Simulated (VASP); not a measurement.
Consider the following.

```
CELL_PARAMETERS angstrom
      6.20134     0.00000     0.00000
      0.00000     2.53168     0.00000
      0.00000     0.00000    25.10846
ATOMIC_POSITIONS crystal
  Cu 0.83608 0.25000 0.31332
  Cu 0.16539 0.75000 0.33981
  Cu 0.49818 0.25000 0.36724
  Cu 0.82981 0.75000 0.39572
  Cu 0.16897 0.25000 0.42736
  Cu 0.50044 0.75000 0.45628
  Cu 0.83326 0.25000 0.48473
  Cu 0.16674 0.75000 0.51527
  Cu 0.49956 0.25000 0.54372
  Cu 0.83103 0.75000 0.57264
  Cu 0.17019 0.25000 0.60428
  Cu 0.50182 0.75000 0.63276
  Cu 0.83461 0.25000 0.66019
  Cu 0.16392 0.75000 0.68668
```

The numbers are results of r2SCAN meta-GGA, VASP's PBE PAW potentials (set 64) (plane waves; VASP 6.6.1), not measurements. Settings: PREC = Normal, EDIFF = 1E-5, 400 eV cut-off, 5×11×1 Γ-centred mesh, first-order Methfessel-Paxton smearing of 0.10 eV, potentials Cu.

Q: The ions are relaxed. Predict the relaxed structure.

A: 
```
CELL_PARAMETERS angstrom
      6.20134     0.00000     0.00000
      0.00000     2.53168     0.00000
      0.00000     0.00000    25.10846
ATOMIC_POSITIONS crystal
  Cu 0.83802 0.25000 0.31411
  Cu 0.16172 0.75000 0.34112
  Cu 0.49210 0.25000 0.36569
  Cu 0.82257 0.75000 0.39739
  Cu 0.16142 0.25000 0.42776
  Cu 0.49465 0.75000 0.45570
  Cu 0.83063 0.25000 0.48454
  Cu 0.16937 0.75000 0.51546
  Cu 0.50535 0.25000 0.54430
  Cu 0.83858 0.75000 0.57224
  Cu 0.17743 0.25000 0.60261
  Cu 0.50790 0.75000 0.63431
  Cu 0.83828 0.25000 0.65888
  Cu 0.16198 0.75000 0.68589
```

Q: How much energy does the relaxation gain?

A: The energy (σ→0) changes by -4.5 meV/atom, in 24 ionic steps.

```tsv
step	E(σ→0) (eV)	max force (eV/Å)	pressure (GPa)	volume (Å³)
1	-148.0316	0.440	-2.27	394.20
2	-148.0644	0.223	-1.52	394.20
3	-148.0666	0.186	-1.55	394.20
4	-148.0692	0.180	-1.55	394.20
5	-148.0708	0.214	-1.52	394.20
6	-148.0785	0.110	-1.44	394.20
7	-148.0828	0.096	-1.40	394.20
8	-148.0827	0.090	-1.31	394.20
9	-148.0859	0.060	-1.24	394.20
10	-148.0867	0.052	-1.26	394.20
11	-148.0867	0.066	-1.24	394.20
12	-148.0870	0.058	-1.24	394.20
13	-148.0889	0.044	-1.27	394.20
14	-148.0893	0.059	-1.31	394.20
15	-148.0907	0.042	-1.31	394.20
16	-148.0913	0.052	-1.33	394.20
17	-148.0913	0.081	-1.36	394.20
18	-148.0915	0.060	-1.33	394.20
19	-148.0923	0.051	-1.33	394.20
20	-148.0934	0.050	-1.29	394.20
21	-148.0934	0.047	-1.33	394.20
22	-148.0934	0.055	-1.33	394.20
23	-148.0934	0.055	-1.34	394.20
24	-148.0942	0.024	-1.31	394.20
```

The cell is a thin slab with vacuum, built from Cu (fcc): (211) face.
